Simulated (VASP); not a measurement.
# ZrPbO3 (Pm-3m) in VASP: single point with PBEsol

Aim: the single point of ZrPbO3 with PBEsol.

All numbers are computed with VASP 6.6.1; they aren't measurements. Logs are shortened: lines on timing, memory, paths and dates and some standing lists are left out, and cuts for length are marked.

### 1 The cell of the first run

Symmetry: Pm-3m, No. 221, cubic system. The conventional cell has a = 4.150 Å, b = 4.150 Å, c = 4.150 Å, α = 90.00°, β = 90.00°, γ = 90.00°. Within 3.9 Å of Pb (site symmetry m-3m) lie 12 O at 2.93 Å and 8 Zr at 3.59 Å. Zr (site symmetry m-3m) has 6 O at 2.08 Å within 2.7 Å. O (site symmetry 4/mmm) has 2 Zr at 2.08 Å within 2.7 Å.

### 2 Single point, PBEsol

The input, INCAR:

```
SYSTEM = ZrPbO3
PREC     = Accurate       ! precision mode
ENCUT    = 600            ! plane-wave cutoff, eV
EDIFF    = 1E-6           ! SCF threshold, eV
ISMEAR   = 0              ! smearing method
SIGMA    = 0.02           ! smearing width, eV
LREAL    = .FALSE.        ! projectors in reciprocal space
LASPH    = .TRUE.         ! aspherical terms in the spheres
NELM     = 120            ! most SCF steps
ALGO     = Normal         ! electronic algorithm
ISIF     = 2              ! what is computed and relaxed
LWAVE    = .FALSE.        ! write WAVECAR
LCHARG   = .FALSE.        ! write CHGCAR
GGA      = PS             ! functional
NBANDS   = 30             ! bands
GGA_COMPAT= .FALSE.
```

The input, KPOINTS:

```
Automatic mesh
0
G
  8 8 8
  0 0 0
```

The input, POSCAR:

```
ZrPbO3
1.0
    4.1500000000      0.0000000000      0.0000000000
    0.0000000000      4.1500000000      0.0000000000
    0.0000000000      0.0000000000      4.1500000000
Pb Zr O
1 1 3
Direct
    0.0000000000      0.0000000000      0.0000000000
    0.5000000000      0.5000000000      0.5000000000
    0.5000000000      0.5000000000      0.0000000000
    0.0000000000      0.5000000000      0.5000000000
    0.5000000000      0.0000000000      0.5000000000
```

Potentials or basis: VASP PAW PBE potentials, release 64 (Pb_d, Zr_sv, O).

Started as:

```sh
cat potpaw_PBE.64/Pb_d/POTCAR potpaw_PBE.64/Zr_sv/POTCAR potpaw_PBE.64/O/POTCAR > POTCAR
mpirun -np 1 vasp_std > vasp.out
```

OUTCAR:

```text
SYSTEM = ZrPbO3
   PREC = Accurate
   ENCUT = 600
   EDIFF = 1E-6
   ISMEAR = 0
   LREAL = .FALSE.
   LASPH = .TRUE.
   NELM = 120
   ISIF = 2
   GGA = PS

 ion  position               nearest neighbor table
   1  0.000  0.000  0.000-   3 2.93   4 2.93   5 2.93   4 2.93   5 2.93   3 2.93   4 2.93   4 2.93
                             3 2.93   5 2.93   5 2.93   3 2.93   2 3.59   2 3.59   2 3.59   2 3.59
   2  0.500  0.500  0.500-   3 2.08   4 2.08   5 2.08   3 2.08   5 2.08   4 2.08   1 3.59   1 3.59
                             1 3.59   1 3.59   1 3.59   1 3.59   1 3.59   1 3.59
   3  0.500  0.500  0.000-   2 2.08   2 2.08   1 2.93   1 2.93   1 2.93   1 2.93
   4  0.000  0.500  0.500-   2 2.08   2 2.08   1 2.93   1 2.93   1 2.93   1 2.93
   5  0.500  0.000  0.500-   2 2.08   2 2.08   1 2.93   1 2.93   1 2.93   1 2.93

  LATTYP: Found a simple cubic cell.
 ALAT       =     4.1500000000

  Lattice vectors:

 A1 = (   4.1500000000,   0.0000000000,   0.0000000000)
 A2 = (   0.0000000000,   4.1500000000,   0.0000000000)
 A3 = (   0.0000000000,   0.0000000000,   4.1500000000)

Analysis of symmetry for initial positions (statically):
=====================================================================
 Subroutine PRICEL returns:
 Original cell was already a primitive cell.

 Routine SETGRP: Setting up the symmetry group for a
 simple cubic supercell.

 Subroutine GETGRP returns: Found 48 space group operations
 (whereof 48 operations were pure point group operations)
 out of a pool of 48 trial point group operations.

The static configuration has the point symmetry O_h .

Analysis of symmetry for dynamics (positions and initial velocities):
=====================================================================
 Subroutine PRICEL returns:
 Original cell was already a primitive cell.

 Routine SETGRP: Setting up the symmetry group for a
 simple cubic supercell.

 Subroutine GETGRP returns: Found 48 space group operations
 (whereof 48 operations were pure point group operations)
 out of a pool of 48 trial point group operations.

The dynamic configuration has the point symmetry O_h .

 Subroutine INISYM returns: Found 48 space group operations
 (whereof 48 operations are pure point group operations),
 and found     1 'primitive' translations

----------------------------------------------------------------------------------------

[... 99 lines left out ...]
   LREAL  =      F    real-space projection
   EDIFFG = 0.1E-04   stopping-criterion for IOM
   NSW    =      0    number of steps for IOM
   IBRION =     -1    ionic relax: 0-MD 1-quasi-New 2-CG
   NFREE  =      0    steps in history (QN), initial steepest desc. (CG)
   ISIF   =      2    stress and relaxation
   ISYM   =      2    0-nonsym 1-usesym 2-fastsym
   POTIM  = 0.5000    time-step for ionic-motion
   TEBEG  =    0.0;   TEEND  =   0.0 temperature during run
   PSTRESS=    0.0 pullay stress
   NELECT =      44.0000    total number of electrons
   NUPDOWN=      -1.0000    fix difference up-down
   EMIN   =  10.00;   EMAX   =-10.00  energy-range for DOS
   EFERMI =   0.00;   METHOD = LEGACY
   ISMEAR =     0;   SIGMA  =   0.02  broadening in eV -4-tet -1-fermi 0-gaus
   EFERMI_NEDOS =   21; number of points for ismear=-14 and -15
   IALGO  =     38    algorithm
   IMIX   =      4    mixing-type and parameters
     AMIX     =   0.40;   BMIX     =  1.00
     AMIX_MAG =   1.60;   BMIX_MAG =  1.00
  volume/ion in A,a.u.               =      14.29        96.47
  Fermi-wavevector in a.u.,A,eV,Ry     =   1.392657  2.631741 26.388427  1.939495
  Thomas-Fermi vector in A             =   2.516379
   LORBIT       =      0    0 simple, 1 ext, 2 COOP (PROOUT), +10 PAW based schemes
   GGA     = PS    functional components
   LHFCALC =     F    Hartree Fock is set to
   AEXX    =    0.0000 exact exchange contribution
   IVDW    =     0    specifies the selected vdW correction
   LEPSILON=     F    determine dielectric tensor
   LRPA    =     F    only Hartree local field effects (RPA)
 non-spin polarized calculation
 Gauss-broadening in eV      SIGMA  =   0.02
  energy-cutoff  :      600.00
  volume of cell :       71.47
 maximum number of plane-waves:      2409
 NGX is ok and might be reduce to    36
   NGX = 17   NGY = 17   NGZ = 17

 number of electron      43.9999994 magnetization

 Free energy of the ion-electron system (eV)
  ---------------------------------------------------
  ext. energy  EPLUGINS =         0.00000000
  ---------------------------------------------------
  free energy    TOTEN  =       -41.10146007 eV

  energy without entropy =      -41.10146007  energy(sigma->0) =      -41.10146007

 E-fermi :   5.5190     XC(G=0): -11.2469

 val. band max:        5.3418321925   @ k =   0.5000   0.5000   0.0000
 cond. band min:       7.6532405233   @ k =   0.5000   0.0000   0.0000
 fundamental gap:      2.3114083308
 Fermi energy:         5.5190404918

 k-point     1 :       0.0000    0.0000    0.0000
  band No.  band energies     occupation
      1     -41.4397      2.00000
      2     -19.6734      2.00000
      3     -19.6734      2.00000
      4     -19.6734      2.00000
      5     -11.3753      2.00000
      6     -10.9664      2.00000
[... 781 lines left out ...]
     29      14.5127      0.00000
     30      17.2822      0.00000

 [... further k-points ...]

------------------------ aborting loop because EDIFF is reached ----------------------------------------

  FORCE on cell =-STRESS in cart. coord.  units (eV):
  Direction    XX          YY          ZZ          XY          YZ          ZX
  --------------------------------------------------------------------------------------
  -------------------------------------------------------------------------------------
  Total       -0.4296751     -0.4296751     -0.4296751     -0.0000000     -0.0000000     -0.0000000
  in kB       -9.6317773     -9.6317773     -9.6317773     -0.0000000     -0.0000000     -0.0000000
  external PRESSURE =      -9.6317773 kB  Pullay stress =       0.0000000 kB

 VOLUME and BASIS-vectors are now :
 -----------------------------------------------------------------------------
  energy-cutoff  :      600.00
  volume of cell :       71.47
      direct lattice vectors                 reciprocal lattice vectors
     4.150000000  0.000000000  0.000000000     0.240963855  0.000000000  0.000000000
     0.000000000  4.150000000  0.000000000     0.000000000  0.240963855  0.000000000
     0.000000000  0.000000000  4.150000000     0.000000000  0.000000000  0.240963855

 POSITION                                       TOTAL-FORCE (eV/Angst)
 -----------------------------------------------------------------------------------
      0.00000      0.00000      0.00000         0.000000      0.000000      0.000000
      2.07500      2.07500      2.07500         0.000000      0.000000      0.000000
      2.07500      2.07500      0.00000         0.000000      0.000000      0.000000
      0.00000      2.07500      2.07500         0.000000      0.000000      0.000000
      2.07500      0.00000      2.07500         0.000000      0.000000      0.000000
 -----------------------------------------------------------------------------------
    total drift:                                0.000000      0.000000      0.000000

  FREE ENERGIE OF THE ION-ELECTRON SYSTEM (eV)
  ---------------------------------------------------
  free  energy   TOTEN  =       -41.1014600672 eV

  energy  without entropy=      -41.1014600672  energy(sigma->0) =      -41.10146007
```

stdout:

```text
POSCAR found type information on POSCAR PbZrO
 POSCAR found :  3 types and       5 ions
 scaLAPACK will be used
 -----------------------------------------------------------------------------
|                                                                             |
|                                                                             |
|     You enforced a specific xc type in the INCAR file but a different       |
|     I HOPE YOU KNOW WHAT YOU ARE DOING!                                     |
|                                                                             |
 -----------------------------------------------------------------------------

 LDA part: xc-table for (Slater+PW92), standard interpolation
 POSCAR, INCAR and KPOINTS ok, starting setup
 FFT: planning ... GRIDC
 FFT: planning ... GRID_SOFT
 FFT: planning ... GRID
 WAVECAR not read
 entering main loop
```

Wall time 92 s (1 thread of Intel Xeon 8481C, shared host); peak memory 0.26 GiB.

Results:

```
Free energy            : -41.1015 eV
Pressure               : -1.0 GPa
Band gap on the k mesh : 2.31 eV (least direct gap 2.35 eV)
```

Caveat: the PAW data sets were made with another functional, which shifts forces and pressure a little; spin-orbit coupling is left out, which moves the levels of the heavy elements. A k mesh can miss the band edges.
